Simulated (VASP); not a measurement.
# TmSb (F-43m) in VASP: notebook

The runs below take TmSb through single point, with PBE.

Program: VASP 6.6.1. These are calculated values, not measurements. Logs are shortened: lines on timing, memory, paths and dates and some standing lists are left out, and cuts for length are marked.

### Step 1. The cell of the first run

The structure is cubic, space group F-43m (No. 216). Conventional cell: a = 6.686 Å, b = 6.686 Å, c = 6.686 Å, α = 90.00°, β = 90.00°, γ = 90.00°. Within 3.8 Å of Tm (site symmetry -43m) lie 4 Sb at 2.90 Å. Within 3.8 Å of Sb (site symmetry -43m) lie 4 Tm at 2.90 Å.

### Step 2. Single point, PBE, collinear spin, ferromagnetic start

INCAR

```
SYSTEM = TmSb
ALGO = Normal
EDIFF = 1E-6
ENCUT = 600
GGA = PE
GGA_COMPAT = .FALSE.
ISIF = 2
ISMEAR = 0
ISPIN = 2
LASPH = .TRUE.
LCHARG = .FALSE.
LMAXMIX = 6
LORBIT = 11
LREAL = .FALSE.
LWAVE = .FALSE.
MAGMOM = 2 0
NBANDS = 25
NELM = 200
PREC = Accurate
SIGMA = 0.05
```

KPOINTS

```
k-points
0
G
  6 6 6
  0 0 0
```

POSCAR

```
TmSb
1.0
    0.0000000000      3.3430889987      3.3430889987
    3.3430889987      0.0000000000      3.3430889987
    3.3430889987      3.3430889987      0.0000000000
Tm Sb
1 1
Direct
    0.0000000000      0.0000000000      0.0000000000
    0.2500000000      0.2500000000      0.2500000000
```

Potentials or basis: VASP PAW PBE potentials, release 64 (Tm, Sb).

The run is started by

```sh
> cat potpaw_PBE.64/Tm/POTCAR potpaw_PBE.64/Sb/POTCAR > POTCAR
> mpirun -np 1 vasp_std > vasp.out
```

OUTCAR:

```text
SYSTEM = TmSb
   EDIFF = 1E-6
   ENCUT = 600
   GGA = PE
   ISIF = 2
   ISMEAR = 0
   ISPIN = 2
   LASPH = .TRUE.
   LORBIT = 11
   LREAL = .FALSE.
   NELM = 200
   PREC = Accurate

 ion  position               nearest neighbor table
   1  0.000  0.000  0.000-   2 2.90   2 2.90   2 2.90   2 2.90
   2  0.250  0.250  0.250-   1 2.90   1 2.90   1 2.90   1 2.90

  LATTYP: Found a face centered cubic cell.
 ALAT       =     6.6861779974

  Lattice vectors:

 A1 = (   0.0000000000,   3.3430889987,   3.3430889987)
 A2 = (   3.3430889987,   0.0000000000,   3.3430889987)
 A3 = (   3.3430889987,   3.3430889987,   0.0000000000)

Analysis of symmetry for initial positions (statically):
=====================================================================
 Subroutine PRICEL returns:
 Original cell was already a primitive cell.

 Routine SETGRP: Setting up the symmetry group for a
 face centered cubic supercell.

 Subroutine GETGRP returns: Found 24 space group operations
 (whereof 24 operations were pure point group operations)
 out of a pool of 48 trial point group operations.

The static configuration has the point symmetry T_d .

Analysis of symmetry for dynamics (positions and initial velocities):
=====================================================================
 Subroutine PRICEL returns:
 Original cell was already a primitive cell.

 Routine SETGRP: Setting up the symmetry group for a
 face centered cubic supercell.

 Subroutine GETGRP returns: Found 24 space group operations
 (whereof 24 operations were pure point group operations)
 out of a pool of 48 trial point group operations.

The dynamic configuration has the point symmetry T_d .

Analysis of structural, dynamic, and magnetic symmetry:
=====================================================================
 Subroutine PRICEL returns:
 Original cell was already a primitive cell.

 Routine SETGRP: Setting up the symmetry group for a
 face centered cubic supercell.

 Subroutine GETGRP returns: Found 24 space group operations
 (whereof 24 operations were pure point group operations)
 out of a pool of 48 trial point group operations.

The overall configuration has the point symmetry T_d .

 Subroutine INISYM returns: Found 24 space group operations
 (whereof 24 operations are pure point group operations),
 and found     1 'primitive' translations

----------------------------------------------------------------------------------------

                                     Primitive cell

  volume of cell :      74.7264

  direct lattice vectors                    reciprocal lattice vectors
     0.000000000  3.343088999  3.343088999    -0.149562276  0.149562276  0.149562276
     3.343088999  0.000000000  3.343088999     0.149562276 -0.149562276  0.149562276
     3.343088999  3.343088999  0.000000000     0.149562276  0.149562276 -0.149562276

  length of vectors
     4.727841802  4.727841802  4.727841802     0.259049461  0.259049461  0.259049461

  position of ions in fractional coordinates (direct lattice)
     0.000000000  0.000000000  0.000000000
     0.250000000  0.250000000  0.250000000

  ion indices of the primitive-cell ions
   primitive index   ion index
                 1           1
                 2           2

----------------------------------------------------------------------------------------

 KPOINTS: k-points

Automatic generation of k-mesh.
 Grid dimensions read from file:
 generate k-points for:    6    6    6

 Generating k-lattice:

  Cartesian coordinates                     Fractional coordinates (reciprocal lattice)
    -0.024927046  0.024927046  0.024927046     0.166666667  0.000000000  0.000000000
     0.024927046 -0.024927046  0.024927046     0.000000000  0.166666667  0.000000000
     0.024927046  0.024927046 -0.024927046     0.000000000  0.000000000  0.166666667

  Length of vectors
     0.043174910  0.043174910  0.043174910

  Shift w.r.t. Gamma in fractional coordinates (k-lattice)
     0.000000000  0.000000000  0.000000000

 Subroutine IBZKPT returns following result:
 ===========================================

 Found     16 irreducible k-points:

 Following reciprocal coordinates:
            Coordinates               Weight
  0.000000  0.000000  0.000000      1.000000
  0.166667  0.000000  0.000000      8.000000
  0.333333  0.000000  0.000000      8.000000
  0.500000  0.000000  0.000000      4.000000
  0.166667  0.166667  0.000000      6.000000
  0.333333  0.166667  0.000000     24.000000
[... 8 lines left out ...]
 -0.333333  0.333333  0.166667     24.000000
 -0.333333  0.500000  0.166667     12.000000
   k-points           NKPTS =     16   k-points in BZ     NKDIM =     16   number of bands    NBANDS=     25
   number of dos      NEDOS =    301   number of ions     NIONS =      2
   total plane-waves  NPLWV =  64000
   dimension x,y,z NGX =    40 NGY =   40 NGZ =   40
   dimension x,y,z NGXF=    80 NGYF=   80 NGZF=   80
   ions per type =               1   1
   NGX,Y,Z   is equivalent  to a cutoff of  14.07, 14.07, 14.07 a.u.
   NGXF,Y,Z  is equivalent  to a cutoff of  28.13, 28.13, 28.13 a.u.
 SYSTEM =  TmSb
   PREC   = accura    normal or accurate (medium, high low for compatibility)
   ISTART =      0    job   : 0-new  1-cont  2-samecut
   ICHARG =      2    charge: 1-file 2-atom 10-const
   ISPIN  =      2    spin polarized calculation?
   LNONCOLLINEAR =      F non collinear calculations
   LSORBIT =      F    spin-orbit coupling
   LASPH  =      T    aspherical Exc in radial PAW
   ENCUT  =  600.0 eV  44.10 Ry    6.64 a.u.   9.44  9.44  9.44*2*pi/ulx,y,z
   NELM   =    200;   NELMIN=  2; NELMDL= -5     # of ELM steps
   EDIFF  = 0.1E-05   stopping-criterion for ELM
   LREAL  =      F    real-space projection
   EDIFFG = 0.1E-04   stopping-criterion for IOM
   NSW    =      0    number of steps for IOM
   IBRION =     -1    ionic relax: 0-MD 1-quasi-New 2-CG
   NFREE  =      0    steps in history (QN), initial steepest desc. (CG)
   ISIF   =      2    stress and relaxation
   ISYM   =      2    0-nonsym 1-usesym 2-fastsym
   POTIM  = 0.5000    time-step for ionic-motion
   TEBEG  =    0.0;   TEEND  =   0.0 temperature during run
   PSTRESS=    0.0 pullay stress
   NELECT =      28.0000    total number of electrons
   NUPDOWN=      -1.0000    fix difference up-down
   EMIN   =  10.00;   EMAX   =-10.00  energy-range for DOS
   EFERMI =   0.00;   METHOD = LEGACY
   ISMEAR =     0;   SIGMA  =   0.05  broadening in eV -4-tet -1-fermi 0-gaus
   EFERMI_NEDOS =   21; number of points for ismear=-14 and -15
   IALGO  =     38    algorithm
   IMIX   =      4    mixing-type and parameters
     AMIX     =   0.40;   BMIX     =  1.00
     AMIX_MAG =   1.60;   BMIX_MAG =  1.00
  volume/ion in A,a.u.               =      37.36       252.14
  Fermi-wavevector in a.u.,A,eV,Ry     =   1.180238  2.230326 18.952393  1.392962
  Thomas-Fermi vector in A             =   2.316534
   LORBIT       =     11    0 simple, 1 ext, 2 COOP (PROOUT), +10 PAW based schemes
   GGA     = PE    functional components
   LHFCALC =     F    Hartree Fock is set to
   AEXX    =    0.0000 exact exchange contribution
   IVDW    =     0    specifies the selected vdW correction
   LEPSILON=     F    determine dielectric tensor
   LRPA    =     F    only Hartree local field effects (RPA)
 spin polarized calculation
 Gauss-broadening in eV      SIGMA  =   0.05
  energy-cutoff  :      600.00
  volume of cell :       74.73
 maximum number of plane-waves:      2523
 NGX is ok and might be reduce to    40
   NGX = 19   NGY = 19   NGZ = 19

 number of electron      28.0000003 magnetization       1.9993298

 Free energy of the ion-electron system (eV)
  ---------------------------------------------------
  ext. energy  EPLUGINS =         0.00000000
  ---------------------------------------------------
  free energy    TOTEN  =        -8.72872896 eV

  energy without entropy =       -8.71101563  energy(sigma->0) =       -8.71987229

 E-fermi :   2.0142     XC(G=0):  -8.6452

 val. band max:        2.0117065758   @ k =  -0.3333   0.3333   0.0000
 cond. band min:       2.0218222079   @ k =  -0.3333   0.3333   0.1667
 fundamental gap:      0.0101156321
 Fermi energy:         2.0142369700

 spin component 1

 k-point     1 :       0.0000    0.0000    0.0000
  band No.  band energies     occupation
      1     -48.3728      1.00000
      2     -21.5071      1.00000
      3     -21.5071      1.00000
      4     -21.5071      1.00000
      5      -6.6942      1.00000
      6       0.2014      1.00000
[... 17 lines left out ...]
     24      10.0708      0.00000
     25      11.6879      0.00000
[... 396 lines left out ...]
      2     -21.5501      1.00000
      3     -21.5272      1.00000
      4     -21.5232      1.00000
      5      -5.6761      1.00000
      6      -0.2290      1.00000
[... 17 lines left out ...]
     24      11.2693      0.00000
     25      13.8082      0.00000
 Fermi energy:         2.0142369700

 spin component 2

 k-point     1 :       0.0000    0.0000    0.0000
  band No.  band energies     occupation
      1     -47.6885      1.00000
      2     -21.0161      1.00000
      3     -21.0161      1.00000
      4     -21.0161      1.00000
      5      -6.4626      1.00000
      6       1.2511      1.00000
[... 17 lines left out ...]
     24      10.2961      0.00000
     25      11.7810      0.00000
[... 397 lines left out ...]
      3     -21.0374      1.00000
      4     -21.0331      1.00000
      5      -5.4299      1.00000
      6       0.0622      1.00000
[... 17 lines left out ...]
     24      11.4261      0.00000
     25      14.0097      0.00000

------------------------ aborting loop because EDIFF is reached ----------------------------------------

  FORCE on cell =-STRESS in cart. coord.  units (eV):
  Direction    XX          YY          ZZ          XY          YZ          ZX
  --------------------------------------------------------------------------------------
  -------------------------------------------------------------------------------------
  Total        2.5446102      2.5446102      2.5446102     -0.0000000     -0.0000000     -0.0000000
  in kB       54.5579486     54.5579486     54.5579486     -0.0000000     -0.0000000     -0.0000000
  external PRESSURE =      54.5579486 kB  Pullay stress =       0.0000000 kB

 VOLUME and BASIS-vectors are now :
 -----------------------------------------------------------------------------
  energy-cutoff  :      600.00
  volume of cell :       74.73
      direct lattice vectors                 reciprocal lattice vectors
     0.000000000  3.343088999  3.343088999    -0.149562276  0.149562276  0.149562276
     3.343088999  0.000000000  3.343088999     0.149562276 -0.149562276  0.149562276
     3.343088999  3.343088999  0.000000000     0.149562276  0.149562276 -0.149562276

 POSITION                                       TOTAL-FORCE (eV/Angst)
 -----------------------------------------------------------------------------------
      0.00000      0.00000      0.00000         0.000000      0.000000      0.000000
      1.67154      1.67154      1.67154        -0.000000     -0.000000     -0.000000
 -----------------------------------------------------------------------------------
    total drift:                               -0.000000     -0.000000      0.000000

  FREE ENERGIE OF THE ION-ELECTRON SYSTEM (eV)
  ---------------------------------------------------
  free  energy   TOTEN  =        -8.7287289609 eV

  energy  without entropy=       -8.7110156291  energy(sigma->0) =       -8.71987229

 total charge

# of ion       s       p       d       f       tot
--------------------------------------------------
    1        2.164   5.980   0.469  12.397  21.010
    2        1.136   1.474   0.007   0.000   2.617
--------------------------------------------------
tot          3.300   7.454   0.476  12.397  23.627

 magnetization (x)

# of ion       s       p       d       f       tot
--------------------------------------------------
    1        0.004   0.006   0.061   1.498   1.569
    2       -0.001   0.159   0.001   0.000   0.159
--------------------------------------------------
tot          0.003   0.165   0.062   1.498   1.728
```

Wall time 87 s (1 thread of Intel Xeon 6975P-C (Granite Rapids), shared host); peak memory 0.32 GiB.

Results:

```
Free energy                                           : -8.7287 eV
Pressure                                              : 5.5 GPa
Band gap on the k mesh                                : zero (filled and empty bands touch)
Net moment                                            : 2.00 μB per cell
Site moments                                          : Tm +1.57; Sb +0.16 μB
Valence electrons inside the program's atomic spheres : Tm 21.01; Sb 2.62
```

Levels at points of the mesh, in eV from the Fermi level:
Spin up:
```csv
k point,band 11,band 12,band 13,band 14,band 15,band 16,band 17,band 18,band 19,band 20
"(0.00, 0.00, 0.00)",-1.43,-1.40,-0.61,-0.61,-0.61,2.95,3.52,3.52,6.79,6.79
"(0.50, 0.00, 0.00)",-1.36,-1.36,-1.33,-0.42,-0.42,3.15,3.79,3.79,4.93,5.05
"(0.50, 0.50, 0.00)",-1.33,-1.33,-1.31,-0.18,-0.18,1.47,2.80,4.42,4.46,4.46
```
Spin down:
```csv
k point,band 11,band 12,band 13,band 14,band 15,band 16
"(0.00, 0.00, 0.00)",-0.20,-0.20,-0.02,-0.02,-0.02,3.06
"(0.50, 0.00, 0.00)",-0.25,-0.25,-0.01,0.11,0.11,3.35
"(0.50, 0.50, 0.00)",-0.29,-0.29,-0.04,0.33,0.33,1.61
```

Caveat: the magnetic or orbital state may not be the lowest; the cell stands under pressure; spin-orbit coupling is left out, which moves the levels of the heavy elements; semilocal functionals describe open f shells poorly, which spoils levels, moments and volumes. The state reached can hang on the start; a lower one may exist.

### Step 3. Single point, PBE, collinear spin, ferromagnetic start (38.74 Å³/atom)

This run uses another cell than the first one, of 38.74 Å³/atom.

INCAR

```
PREC = Accurate
ENCUT = 600
EDIFF = 1E-6
ISMEAR = 0
SIGMA = 0.05
LREAL = False
LASPH = True
NELM = 200
ALGO = Normal
ISIF = 2
LWAVE = False
LCHARG = False
ISPIN = 2
MAGMOM = 1.73 0
LORBIT = 11
LMAXMIX = 6
GGA = PE
NBANDS = 25
GGA_COMPAT = False
```

KPOINTS

```
regular mesh
0
Gamma
  6 6 6
```

POSCAR

```
TmSb
1.0
    0.0000000000      3.3837390005      3.3837390005
    3.3837390005      0.0000000000      3.3837390005
    3.3837390005      3.3837390005      0.0000000000
Tm Sb
1 1
Direct
    0.0000000000      0.0000000000      0.0000000000
    0.2500000000      0.2500000000      0.2500000000
```

Potentials or basis: VASP PAW PBE potentials, release 64 (Tm, Sb).

The run is started by

```sh
> cat potpaw_PBE.64/Tm/POTCAR potpaw_PBE.64/Sb/POTCAR > POTCAR
> mpirun -np 1 vasp_std > vasp.out
```

It took 94 s on 1 thread of Intel Xeon 6975P-C (Granite Rapids), shared host; peak memory 0.33 GiB.

Results (log left out):

```yaml
Free_energy: -8.8097 eV
Pressure: 3.8 GPa
Band_gap_on_the_k_mesh: zero (filled and empty bands touch)
Net_moment: 2.00 μB per cell
Site_moments: Tm +1.56; Sb +0.16 μB
Valence_electrons_inside_the_program's_atomic_spheres: Tm 20.98; Sb 2.60
```

Levels at points of the mesh, in eV from the Fermi level:
Spin up:
| k point | band 12 | band 13 | band 14 | band 15 | band 16 | band 17 | band 18 | band 19 |
| --- | --- | --- | --- | --- | --- | --- | --- | --- |
| (0.00, 0.00, 0.00) | -1.39 | -0.58 | -0.58 | -0.58 | 2.81 | 3.51 | 3.51 | 6.68 |
| (0.50, 0.00, 0.00) | -1.34 | -1.32 | -0.40 | -0.40 | 3.10 | 3.76 | 3.76 | 4.84 |
| (0.50, 0.50, 0.00) | -1.32 | -1.30 | -0.20 | -0.20 | 1.52 | 2.76 | 4.38 | 4.42 |
Spin down:
```
           k point  band 11  band 12  band 13  band 14  band 15  band 16
(0.00, 0.00, 0.00)    -0.18    -0.18    -0.02    -0.02    -0.02     2.92
(0.50, 0.00, 0.00)    -0.23    -0.23    -0.01     0.11     0.11     3.30
(0.50, 0.50, 0.00)    -0.28    -0.28    -0.04     0.30     0.30     1.66
```

Caveat: the magnetic or orbital state may not be the lowest; the cell stands under pressure; spin-orbit coupling is left out, which moves the levels of the heavy elements; semilocal functionals describe open f shells poorly, which spoils levels, moments and volumes.
